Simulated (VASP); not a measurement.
# CoIr (P6/mmm) in VASP: single point with PBE

Aim: the single point of CoIr with PBE.

Program: VASP 6.6.1. These are calculated values, not measurements. Logs are shortened: lines on timing, memory, paths and dates and some standing lists are left out, and cuts for length are marked.

## (1) The cell of the first run

It takes space group P6/mmm (No. 191, hexagonal). The conventional cell has a = 2.617 Å, b = 2.617 Å, c = 4.883 Å, α = 90.00°, β = 90.00°, γ = 120.00°. Within 3.2 Å of Co (site symmetry 6/mmm) lie 2 Ir at 2.44 Å and 6 Co at 2.62 Å. Ir (site symmetry 6/mmm) has 2 Co at 2.44 Å and 6 Ir at 2.62 Å within 3.2 Å.

## (2) Single point, PBE, collinear spin, ferromagnetic start

The input, INCAR:

```
SYSTEM = CoIr
PREC     = Accurate       ! precision mode
ENCUT    = 600            ! plane-wave cutoff, eV
EDIFF    = 1E-6           ! SCF threshold, eV
ISMEAR   = 0              ! smearing method
SIGMA    = 0.1            ! smearing width, eV
LREAL    = .False.        ! projectors in reciprocal space
LASPH    = .True.         ! aspherical terms in the spheres
NELM     = 200            ! most SCF steps
ALGO     = Normal         ! electronic algorithm
ISIF     = 2              ! what is computed and relaxed
LWAVE    = .False.        ! write WAVECAR
LCHARG   = .False.        ! write CHGCAR
ISPIN    = 2              ! spin polarisation
MAGMOM   = 1.96 0.28      ! initial moments
LORBIT   = 11             ! projections on sites
LMAXMIX  = 4              ! l up to which the mixer works
GGA      = PE             ! functional
NBANDS   = 20             ! bands
GGA_COMPAT= .False.
```

The input, KPOINTS:

```
regular mesh
0
Gamma
  24 24 12
  0 0 0
```

The input, POSCAR:

```
CoIr
1.0
    2.6167850678      0.0000000000      0.0000000000
   -1.3083925339      2.2662023450      0.0000000000
    0.0000000000      0.0000000000      4.8830416030
Co Ir
1 1
Direct
    0.0000000000      0.0000000000      0.0000000000
    0.0000000000      0.0000000000      0.5000000000
```

Potentials or basis: VASP PAW PBE potentials, release 64 (Co, Ir).

Run with:

```sh
cat potpaw_PBE.64/Co/POTCAR potpaw_PBE.64/Ir/POTCAR > POTCAR
mpirun -np 1 vasp_std > vasp.out
```

OUTCAR:

```text
SYSTEM = CoIr
   PREC = Accurate
   ENCUT = 600
   EDIFF = 1E-6
   ISMEAR = 0
   LREAL = .False.
   LASPH = .True.
   NELM = 200
   ISIF = 2
   ISPIN = 2
   LORBIT = 11
   GGA = PE

 ion  position               nearest neighbor table
   1  0.000  0.000  0.000-   2 2.44   2 2.44
   2  0.000  0.000  0.500-   1 2.44   1 2.44

  LATTYP: Found a hexagonal cell.
 ALAT       =     2.6167850678
 C/A-ratio  =     1.8660461125

  Lattice vectors:

 A1 = (   2.6167850678,   0.0000000000,   0.0000000000)
 A2 = (  -1.3083925339,   2.2662023450,   0.0000000000)
 A3 = (   0.0000000000,   0.0000000000,   4.8830416030)

Analysis of symmetry for initial positions (statically):
=====================================================================
 Subroutine PRICEL returns:
 Original cell was already a primitive cell.

 Routine SETGRP: Setting up the symmetry group for a
 hexagonal supercell.

 Subroutine GETGRP returns: Found 24 space group operations
 (whereof 24 operations were pure point group operations)
 out of a pool of 24 trial point group operations.

The static configuration has the point symmetry D_6h.

Analysis of symmetry for dynamics (positions and initial velocities):
=====================================================================
 Subroutine PRICEL returns:
 Original cell was already a primitive cell.

 Routine SETGRP: Setting up the symmetry group for a
 hexagonal supercell.

 Subroutine GETGRP returns: Found 24 space group operations
 (whereof 24 operations were pure point group operations)
 out of a pool of 24 trial point group operations.

The dynamic configuration has the point symmetry D_6h.

Analysis of structural, dynamic, and magnetic symmetry:
=====================================================================
 Subroutine PRICEL returns:
 Original cell was already a primitive cell.

 Routine SETGRP: Setting up the symmetry group for a
 hexagonal supercell.

 Subroutine GETGRP returns: Found 24 space group operations
 (whereof 24 operations were pure point group operations)
 out of a pool of 24 trial point group operations.

The overall configuration has the point symmetry D_6h.

 Subroutine INISYM returns: Found 24 space group operations
 (whereof 24 operations are pure point group operations),
 and found     1 'primitive' translations

----------------------------------------------------------------------------------------

                                     Primitive cell

  volume of cell :      28.9572

  direct lattice vectors                    reciprocal lattice vectors
     2.616785068  0.000000000  0.000000000     0.382148313  0.220633432  0.000000000
    -1.308392534  2.266202345  0.000000000     0.000000000  0.441266863  0.000000000
     0.000000000  0.000000000  4.883041603     0.000000000  0.000000000  0.204790391

  length of vectors
     2.616785068  2.616785068  4.883041603     0.441266863  0.441266863  0.204790391

  position of ions in fractional coordinates (direct lattice)
     0.000000000  0.000000000  0.000000000
     0.000000000  0.000000000  0.500000000

  ion indices of the primitive-cell ions
   primitive index   ion index
                 1           1
                 2           2

----------------------------------------------------------------------------------------

 KPOINTS: regular mesh

Automatic generation of k-mesh.
 Grid dimensions read from file:
 generate k-points for:   24   24   12

 Generating k-lattice:

  Cartesian coordinates                     Fractional coordinates (reciprocal lattice)
     0.015922846  0.009193060  0.000000000     0.041666667 -0.000000000  0.000000000
     0.000000000  0.018386119  0.000000000     0.000000000  0.041666667  0.000000000
     0.000000000  0.000000000  0.017065866     0.000000000  0.000000000  0.083333333

  Length of vectors
     0.018386119  0.018386119  0.017065866

  Shift w.r.t. Gamma in fractional coordinates (k-lattice)
     0.000000000  0.000000000  0.000000000

 Subroutine IBZKPT returns following result:
 ===========================================

 Found    427 irreducible k-points:

 Following reciprocal coordinates:
            Coordinates               Weight
  0.000000  0.000000  0.000000      1.000000
  0.041667  0.000000  0.000000      6.000000
  0.083333  0.000000  0.000000      6.000000
  0.125000  0.000000  0.000000      6.000000
  0.166667  0.000000  0.000000      6.000000
  0.208333  0.000000  0.000000      6.000000
[... 16 lines left out ...]
  0.416667  0.041667  0.000000     12.000000
  0.458333  0.041667  0.000000     12.000000
 [... further k-points ...]
   k-points           NKPTS =    427   k-points in BZ     NKDIM =    427   number of bands    NBANDS=     20
   number of dos      NEDOS =    301   number of ions     NIONS =      2
   total plane-waves  NPLWV =  23040
   dimension x,y,z NGX =    24 NGY =   24 NGZ =   40
   dimension x,y,z NGXF=    48 NGYF=   48 NGZF=   80
   ions per type =               1   1
   NGX,Y,Z   is equivalent  to a cutoff of  15.25, 15.25, 13.62 a.u.
   NGXF,Y,Z  is equivalent  to a cutoff of  30.49, 30.49, 27.24 a.u.
 SYSTEM =  CoIr
   PREC   = accura    normal or accurate (medium, high low for compatibility)
   ISTART =      0    job   : 0-new  1-cont  2-samecut
   ICHARG =      2    charge: 1-file 2-atom 10-const
   ISPIN  =      2    spin polarized calculation?
   LNONCOLLINEAR =      F non collinear calculations
   LSORBIT =      F    spin-orbit coupling
   LASPH  =      T    aspherical Exc in radial PAW
   ENCUT  =  600.0 eV  44.10 Ry    6.64 a.u.   5.23  5.23  9.75*2*pi/ulx,y,z
   NELM   =    200;   NELMIN=  2; NELMDL= -5     # of ELM steps
   EDIFF  = 0.1E-05   stopping-criterion for ELM
   LREAL  =      F    real-space projection
   EDIFFG = 0.1E-04   stopping-criterion for IOM
   NSW    =      0    number of steps for IOM
   IBRION =     -1    ionic relax: 0-MD 1-quasi-New 2-CG
   NFREE  =      0    steps in history (QN), initial steepest desc. (CG)
   ISIF   =      2    stress and relaxation
   ISYM   =      2    0-nonsym 1-usesym 2-fastsym
   POTIM  = 0.5000    time-step for ionic-motion
   TEBEG  =    0.0;   TEEND  =   0.0 temperature during run
   PSTRESS=    0.0 pullay stress
   NELECT =      18.0000    total number of electrons
   NUPDOWN=      -1.0000    fix difference up-down
   EMIN   =  10.00;   EMAX   =-10.00  energy-range for DOS
   EFERMI =   0.00;   METHOD = LEGACY
   ISMEAR =     0;   SIGMA  =   0.10  broadening in eV -4-tet -1-fermi 0-gaus
   EFERMI_NEDOS =   21; number of points for ismear=-14 and -15
   IALGO  =     38    algorithm
   IMIX   =      4    mixing-type and parameters
     AMIX     =   0.40;   BMIX     =  1.00
     AMIX_MAG =   1.60;   BMIX_MAG =  1.00
  volume/ion in A,a.u.               =      14.48        97.71
  Fermi-wavevector in a.u.,A,eV,Ry     =   1.397162  2.640252 26.559392  1.952060
  Thomas-Fermi vector in A             =   2.520445
   LORBIT       =     11    0 simple, 1 ext, 2 COOP (PROOUT), +10 PAW based schemes
   GGA     = PE    functional components
   LHFCALC =     F    Hartree Fock is set to
   AEXX    =    0.0000 exact exchange contribution
   IVDW    =     0    specifies the selected vdW correction
   LEPSILON=     F    determine dielectric tensor
   LRPA    =     F    only Hartree local field effects (RPA)
 spin polarized calculation
 Gauss-broadening in eV      SIGMA  =   0.10
  energy-cutoff  :      600.00
  volume of cell :       28.96
 maximum number of plane-waves:       981
 NGX is ok and might be reduce to    24
   NGX = 11   NGY = 11   NGZ = 19

 number of electron      18.0000005 magnetization       2.0531655

 Free energy of the ion-electron system (eV)
  ---------------------------------------------------
  ext. energy  EPLUGINS =         0.00000000
  ---------------------------------------------------
  free energy    TOTEN  =       -14.57714277 eV

  energy without entropy =      -14.55810126  energy(sigma->0) =      -14.56762202

 E-fermi :   8.2149     XC(G=0): -12.7729

 val. band max:        8.2147775807   @ k =   0.2917   0.0833   0.1667
 cond. band min:       8.2157249485   @ k =   0.4583  -0.0000   0.3333
 fundamental gap:      0.0009473677
 Fermi energy:         8.2149420366

 spin component 1

 k-point     1 :       0.0000    0.0000    0.0000
  band No.  band energies     occupation
      1      -1.0086      1.00000
      2       1.9099      1.00000
      3       4.0977      1.00000
      4       5.2200      1.00000
      5       5.2200      1.00000
      6       6.0108      1.00000
[... 12 lines left out ...]
     19      32.1483      0.00000
     20      32.1483      0.00000
[... 507 lines left out ...]
 k-point    24 :       0.4583    0.0417    0.0000
  band No.  band energies     occupation
      1       1.5171      1.00000
      2       2.4729      1.00000
      3       3.6263      1.00000
      4       4.6667      1.00000
      5       5.5799      1.00000
      6       6.3662      1.00000
[... 12 lines left out ...]
     19      28.7566      0.00000
     20      29.4539      0.00000

 [... further k-points ...]

 spin component 2

 k-point     1 :       0.0000    0.0000    0.0000
  band No.  band energies     occupation
      1      -0.9097      1.00000
      2       2.0666      1.00000
      3       4.9605      1.00000
      4       5.4114      1.00000
      5       5.4114      1.00000
      6       7.1067      1.00000
[... 12 lines left out ...]
     19      32.2083      0.00000
     20      32.2083      0.00000
[... 507 lines left out ...]
 k-point    24 :       0.4583    0.0417    0.0000
  band No.  band energies     occupation
      1       1.6612      1.00000
      2       2.9551      1.00000
      3       4.1276      1.00000
      4       5.9206      1.00000
      5       6.8163      1.00000
      6       7.6846      1.00000
[... 12 lines left out ...]
     19      28.9922      0.00000
     20      29.4496      0.00000

 [... further k-points ...]

------------------------ aborting loop because EDIFF is reached ----------------------------------------

  FORCE on cell =-STRESS in cart. coord.  units (eV):
  Direction    XX          YY          ZZ          XY          YZ          ZX
  --------------------------------------------------------------------------------------
  -------------------------------------------------------------------------------------
  Total        0.0443147      0.0443147     -0.0470045      0.0000000      0.0000000      0.0000000
  in kB        2.4518921      2.4518921     -2.6007180      0.0000000      0.0000000      0.0000000
  external PRESSURE =       0.7676887 kB  Pullay stress =       0.0000000 kB

 VOLUME and BASIS-vectors are now :
 -----------------------------------------------------------------------------
  energy-cutoff  :      600.00
  volume of cell :       28.96
      direct lattice vectors                 reciprocal lattice vectors
     2.616785068  0.000000000  0.000000000     0.382148313  0.220633432  0.000000000
    -1.308392534  2.266202345  0.000000000     0.000000000  0.441266863  0.000000000
     0.000000000  0.000000000  4.883041603     0.000000000  0.000000000  0.204790391

 POSITION                                       TOTAL-FORCE (eV/Angst)
 -----------------------------------------------------------------------------------
      0.00000      0.00000      0.00000         0.000000      0.000000      0.000000
      0.00000      0.00000      2.44152         0.000000      0.000000      0.000000
 -----------------------------------------------------------------------------------
    total drift:                                0.000000      0.000000     -0.000000

  FREE ENERGIE OF THE ION-ELECTRON SYSTEM (eV)
  ---------------------------------------------------
  free  energy   TOTEN  =       -14.5771427747 eV

  energy  without entropy=      -14.5581012558  energy(sigma->0) =      -14.56762202

 total charge

# of ion       s       p       d       tot
------------------------------------------
    1        0.434   0.366   7.229   8.029
    2        0.738   0.640   7.025   8.403
--------------------------------------------------
tot          1.172   1.006  14.254  16.431

 magnetization (x)

# of ion       s       p       d       tot
------------------------------------------
    1       -0.002  -0.000   1.762   1.760
    2        0.009   0.011   0.274   0.294
--------------------------------------------------
tot          0.007   0.011   2.036   2.054
```

Run time: 13 min. Hardware: 1 thread of Intel Xeon 8259CL, shared host; peak memory 0.57 GiB.

Results:

| Item | Value |
| --- | --- |
| Free energy | -14.5771 eV |
| Pressure | 0.1 GPa |
| Net moment | 2.05 μB per cell |
| Site moments | Co +1.76; Ir +0.29 μB |
| Valence electrons inside the program's atomic spheres | Co 8.03; Ir 8.40 |

Caveat: spin-orbit coupling is left out, which moves the levels of the heavy elements.
